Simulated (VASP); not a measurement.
These are modified Becke-Johnson potential (mBJ), VASP's PBE PAW potentials (set 64) (plane waves; VASP 6.6.1) values and carry that method's errors.

A VASP calculation is set up with these files.

File KPOINTS_OPT:
```
k-points along high-symmetry lines
7
Line-mode
Reciprocal
  0.000000   0.000000   0.000000 ! GAMMA
  0.500000   0.000000   0.000000 ! M

  0.500000   0.000000   0.000000 ! M
  0.333333   0.333333   0.000000 ! K

  0.333333   0.333333   0.000000 ! K
  0.000000   0.000000   0.000000 ! GAMMA

  0.000000   0.000000   0.000000 ! GAMMA
  0.000000   0.000000   0.500000 ! A

  0.000000   0.000000   0.500000 ! A
  0.500000   0.000000   0.500000 ! L

  0.500000   0.000000   0.500000 ! L
  0.333333   0.333333   0.500000 ! H

  0.333333   0.333333   0.500000 ! H
  0.000000   0.000000   0.500000 ! A

  0.500000   0.000000   0.500000 ! L
  0.500000   0.000000   0.000000 ! M

  0.333333   0.333333   0.500000 ! H
  0.333333   0.333333   0.000000 ! K
```

KPOINTS:
```
K-points
0
gamma
6 6 1
0 0 0
```

**INCAR**
```
ALGO = Normal
AMIX = 0.1
EDIFF = 1E-6
ENCUT = 400
IMIX = 1
ISIF = 0
ISMEAR = 0
LASPH = .True.
LCHARG = .False.
LMAXMIX = 4
LMIXTAU = .True.
LREAL = .False.
LWAVE = .False.
METAGGA = MBJ
NELM = 300
PREC = Accurate
SIGMA = 0.05
SYSTEM = MoSe2
```

POSCAR:
```
MoSe2
1
    3.3172456146    -0.0000000000     0.0000000000
   -1.6586228072     2.8728186465     0.0000000000
    0.0000000000    -0.0000000000    23.4166235857
Mo Se
2 4
Direct
  0.6666670000   0.3333330000   0.1505737373
  0.3333330000   0.6666670000   0.8494262627
  0.3333330000   0.6666670000   0.2219528857
  0.6666670000   0.3333330000   0.7780471143
  0.6666670000   0.3333330000   0.9208074048
  0.3333330000   0.6666670000   0.0791925952
```

POTCAR, in this order: Mo_sv Se (PBE.64 set). Program: vasp_std. Read from the step before: WAVECAR.

The run wrote:

OSZICAR:
```
...
DAV: 221     0.871240058929E+03    0.17547E-02   -0.66559E-06   406   0.167E-02    0.137E-01
DAV: 222     0.871241809798E+03    0.17509E-02   -0.67782E-06   394   0.170E-02    0.137E-01
DAV: 223     0.871243560281E+03    0.17505E-02   -0.66465E-06   406   0.167E-02    0.137E-01
DAV: 224     0.871245307057E+03    0.17468E-02   -0.68452E-06   418   0.170E-02    0.136E-01
DAV: 225     0.871247056080E+03    0.17490E-02   -0.64991E-06   413   0.161E-02    0.136E-01
DAV: 226     0.871248801085E+03    0.17450E-02   -0.65730E-06   378   0.165E-02    0.136E-01
DAV: 227     0.871250544843E+03    0.17438E-02   -0.65072E-06   406   0.165E-02    0.136E-01
DAV: 228     0.871252284591E+03    0.17397E-02   -0.66323E-06   394   0.168E-02    0.136E-01
DAV: 229     0.871254024021E+03    0.17394E-02   -0.64989E-06   406   0.165E-02    0.135E-01
DAV: 230     0.871255759705E+03    0.17357E-02   -0.66951E-06   418   0.168E-02    0.135E-01
DAV: 231     0.871257497573E+03    0.17379E-02   -0.63517E-06   406   0.159E-02    0.135E-01
DAV: 232     0.871259231479E+03    0.17339E-02   -0.64290E-06   378   0.163E-02    0.135E-01
DAV: 233     0.871260963976E+03    0.17325E-02   -0.63649E-06   406   0.163E-02    0.135E-01
DAV: 234     0.871262692622E+03    0.17286E-02   -0.64818E-06   394   0.166E-02    0.134E-01
DAV: 235     0.871264420785E+03    0.17282E-02   -0.63568E-06   406   0.163E-02    0.134E-01
DAV: 236     0.871266145237E+03    0.17245E-02   -0.65473E-06   418   0.166E-02    0.134E-01
DAV: 237     0.871267871837E+03    0.17266E-02   -0.62111E-06   406   0.157E-02    0.134E-01
DAV: 238     0.871269594480E+03    0.17226E-02   -0.62876E-06   378   0.161E-02    0.134E-01
DAV: 239     0.871271315671E+03    0.17212E-02   -0.62252E-06   406   0.161E-02    0.133E-01
DAV: 240     0.871273033015E+03    0.17173E-02   -0.63394E-06   394   0.164E-02    0.133E-01
DAV: 241     0.871274749880E+03    0.17169E-02   -0.62172E-06   406   0.161E-02    0.133E-01
DAV: 242     0.871276463042E+03    0.17132E-02   -0.64046E-06   418   0.164E-02    0.133E-01
DAV: 243     0.871278178302E+03    0.17153E-02   -0.60752E-06   406   0.155E-02    0.133E-01
DAV: 244     0.871279889613E+03    0.17113E-02   -0.61498E-06   378   0.160E-02    0.132E-01
DAV: 245     0.871281599492E+03    0.17099E-02   -0.60887E-06   406   0.159E-02    0.132E-01
DAV: 246     0.871283305529E+03    0.17060E-02   -0.62016E-06   394   0.162E-02    0.132E-01
DAV: 247     0.871285011053E+03    0.17055E-02   -0.60822E-06   406   0.160E-02    0.132E-01
DAV: 248     0.871286712892E+03    0.17018E-02   -0.62654E-06   418   0.163E-02    0.132E-01
DAV: 249     0.871288416829E+03    0.17039E-02   -0.59423E-06   406   0.154E-02    0.131E-01
DAV: 250     0.871290116833E+03    0.17000E-02   -0.60164E-06   378   0.158E-02    0.131E-01
DAV: 251     0.871291815383E+03    0.16985E-02   -0.59565E-06   406   0.157E-02    0.131E-01
DAV: 252     0.871293510105E+03    0.16947E-02   -0.60668E-06   394   0.160E-02    0.131E-01
DAV: 253     0.871295204333E+03    0.16942E-02   -0.59500E-06   406   0.158E-02    0.131E-01
DAV: 254     0.871296894897E+03    0.16906E-02   -0.60738E-06   394   0.161E-02    0.131E-01
DAV: 255     0.871298585686E+03    0.16908E-02   -0.59044E-06   406   0.157E-02    0.130E-01
DAV: 256     0.871300272924E+03    0.16872E-02   -0.60453E-06   402   0.159E-02    0.130E-01
DAV: 257     0.871301961121E+03    0.16882E-02   -0.58028E-06   406   0.153E-02    0.130E-01
DAV: 258     0.871303645560E+03    0.16844E-02   -0.58772E-06   378   0.157E-02    0.130E-01
DAV: 259     0.871305328644E+03    0.16831E-02   -0.58203E-06   406   0.156E-02    0.130E-01
DAV: 260     0.871307008172E+03    0.16795E-02   -0.59232E-06   394   0.159E-02    0.129E-01
DAV: 261     0.871308687329E+03    0.16792E-02   -0.57985E-06   406   0.156E-02    0.129E-01
DAV: 262     0.871310363052E+03    0.16757E-02   -0.59190E-06   394   0.159E-02    0.129E-01
DAV: 263     0.871312039159E+03    0.16761E-02   -0.57323E-06   406   0.154E-02    0.129E-01
DAV: 264     0.871313711810E+03    0.16727E-02   -0.58640E-06   402   0.157E-02    0.129E-01
DAV: 265     0.871315385312E+03    0.16735E-02   -0.56344E-06   406   0.151E-02    0.128E-01
DAV: 266     0.871317055112E+03    0.16698E-02   -0.57036E-06   378   0.154E-02    0.128E-01
DAV: 267     0.871318723443E+03    0.16683E-02   -0.56549E-06   406   0.154E-02    0.128E-01
DAV: 268     0.871320388260E+03    0.16648E-02   -0.57545E-06   394   0.157E-02    0.128E-01
DAV: 269     0.871322052652E+03    0.16644E-02   -0.56364E-06   406   0.154E-02    0.128E-01
DAV: 270     0.871323713667E+03    0.16610E-02   -0.57520E-06   394   0.156E-02    0.128E-01
DAV: 271     0.871325375023E+03    0.16614E-02   -0.55732E-06   406   0.152E-02    0.127E-01
DAV: 272     0.871327032966E+03    0.16579E-02   -0.57016E-06   402   0.155E-02    0.127E-01
DAV: 273     0.871328691743E+03    0.16588E-02   -0.54779E-06   406   0.149E-02    0.127E-01
DAV: 274     0.871330346855E+03    0.16551E-02   -0.55460E-06   378   0.152E-02    0.127E-01
DAV: 275     0.871332000504E+03    0.16536E-02   -0.54992E-06   406   0.152E-02    0.127E-01
DAV: 276     0.871333650692E+03    0.16502E-02   -0.55957E-06   394   0.154E-02    0.126E-01
DAV: 277     0.871335300452E+03    0.16498E-02   -0.54808E-06   392   0.152E-02    0.126E-01
DAV: 278     0.871336946903E+03    0.16465E-02   -0.55949E-06   408   0.154E-02    0.126E-01
DAV: 279     0.871338593667E+03    0.16468E-02   -0.54184E-06   392   0.150E-02    0.126E-01
DAV: 280     0.871340237119E+03    0.16435E-02   -0.55449E-06   402   0.152E-02    0.126E-01
DAV: 281     0.871341881332E+03    0.16442E-02   -0.53283E-06   406   0.147E-02    0.125E-01
DAV: 282     0.871343521969E+03    0.16406E-02   -0.53928E-06   378   0.150E-02    0.125E-01
DAV: 283     0.871345161148E+03    0.16392E-02   -0.53483E-06   392   0.150E-02    0.125E-01
DAV: 284     0.871346796939E+03    0.16358E-02   -0.54449E-06   408   0.152E-02    0.125E-01
DAV: 285     0.871348432269E+03    0.16353E-02   -0.53319E-06   392   0.150E-02    0.125E-01
DAV: 286     0.871350064395E+03    0.16321E-02   -0.54410E-06   394   0.152E-02    0.125E-01
DAV: 287     0.871351696811E+03    0.16324E-02   -0.52734E-06   406   0.148E-02    0.124E-01
DAV: 288     0.871353325970E+03    0.16292E-02   -0.53749E-06   386   0.150E-02    0.124E-01
DAV: 289     0.871354955316E+03    0.16293E-02   -0.52116E-06   392   0.146E-02    0.124E-01
DAV: 290     0.871356581265E+03    0.16259E-02   -0.52959E-06   408   0.149E-02    0.124E-01
DAV: 291     0.871358206470E+03    0.16252E-02   -0.51979E-06   392   0.147E-02    0.124E-01
DAV: 292     0.871359828391E+03    0.16219E-02   -0.52623E-06   378   0.150E-02    0.124E-01
DAV: 293     0.871361448981E+03    0.16206E-02   -0.52220E-06   406   0.149E-02    0.123E-01
DAV: 294     0.871363066628E+03    0.16176E-02   -0.53016E-06   394   0.151E-02    0.123E-01
DAV: 295     0.871364684024E+03    0.16174E-02   -0.51848E-06   392   0.148E-02    0.123E-01
DAV: 296     0.871366298555E+03    0.16145E-02   -0.52821E-06   408   0.150E-02    0.123E-01
DAV: 297     0.871367913502E+03    0.16149E-02   -0.51058E-06   392   0.146E-02    0.123E-01
DAV: 298     0.871369525431E+03    0.16119E-02   -0.52026E-06   386   0.148E-02    0.123E-01
DAV: 299     0.871371137566E+03    0.16121E-02   -0.50364E-06   406   0.144E-02    0.122E-01
DAV: 300     0.871372746448E+03    0.16089E-02   -0.51103E-06   394   0.146E-02
   1 F= 0.87137275E+03 E0= 0.87137275E+03  d E =-.253265E-20
       N       E                     dE             ncg
       N       E                     dE             ncg
       N       E                     dE             ncg
       N       E                     dE             ncg
       N       E                     dE             ncg
       N       E                     dE             ncg
       N       E                     dE             ncg
       N       E                     dE             ncg
       N       E                     dE             ncg
```

### OUTCAR
```
------------------------ aborting loop EDIFF was not reached (unconverged)  ----------------------------
  volume of cell :      223.16
      direct lattice vectors                 reciprocal lattice vectors
     3.317245615  0.000000000  0.000000000     0.301454917  0.174045097  0.000000000
    -1.658622807  2.872818646  0.000000000     0.000000000  0.348090194  0.000000000
     0.000000000  0.000000000 23.416623586     0.000000000  0.000000000  0.042704705
  FREE ENERGIE OF THE ION-ELECTRON SYSTEM (eV)
  ---------------------------------------------------
  free  energy   TOTEN  =       871.3727464478 eV

  energy  without entropy=      871.3727464478  energy(sigma->0) =      871.37274645

     CMBJ =    1.0000

     CMBJA=   -0.0120

     CMBJB=    1.0230

     CMBJE=    0.5000

    CMBJ =    1.1820
```
(Selected blocks of OUTCAR.)

File stdout:
```
...
DAV: 300     0.871372746448E+03    0.16089E-02   -0.51103E-06   394   0.146E-02

 -----------------------------------------------------------------------------
|                                                                             |
|           W    W    AA    RRRRR   N    N  II  N    N   GGGG   !!!           |
|           W    W   A  A   R    R  NN   N  II  NN   N  G    G  !!!           |
|           W    W  A    A  R    R  N N  N  II  N N  N  G       !!!           |
|           W WW W  AAAAAA  RRRRR   N  N N  II  N  N N  G  GGG   !            |
|           WW  WW  A    A  R   R   N   NN  II  N   NN  G    G                |
|           W    W  A    A  R    R  N    N  II  N    N   GGGG   !!!           |
|                                                                             |
|     The electronic self-consistency was not achieved in the given           |
|     number of steps (NELM). The forces and other quantities evaluated       |
|     might not be reliable so examine the results carefully. If you find     |
|     spurious results, we suggest increasing NELM, if you were close to      |
|     convergence or switching to a different ALGO or adjusting the           |
|     density mixing parameters otherwise.                                    |
|                                                                             |
 -----------------------------------------------------------------------------

   1 F= 0.87137275E+03 E0= 0.87137275E+03  d E =-.253265E-20
 Start KPOINTS_OPT (optional k-point list driver)
k-point batch [1-7\63]
       N       E                     dE             ncg
k-point batch [8-14\63]
       N       E                     dE             ncg
k-point batch [15-21\63]
       N       E                     dE             ncg
k-point batch [22-28\63]
       N       E                     dE             ncg
k-point batch [29-35\63]
       N       E                     dE             ncg
k-point batch [36-42\63]
       N       E                     dE             ncg
k-point batch [43-49\63]
       N       E                     dE             ncg
k-point batch [50-56\63]
       N       E                     dE             ncg
k-point batch [57-63\63]
       N       E                     dE             ncg
```

The run did not converge; its last values are not results.

mBJ is a potential without an energy functional, so its total energies have no meaning. The cell holds a wide vacuum, so values per volume refer to the whole cell. mBJ's parameter c (CMBJ) is averaged over the whole cell, vacuum included, which suits bulk crystals but not sheets: even converged levels would depend on the vacuum's thickness.

The cell is a sheet with vacuum, built from a database entry that may be metastable or hypothetical. The cell's shape comes from a PBE relaxation.
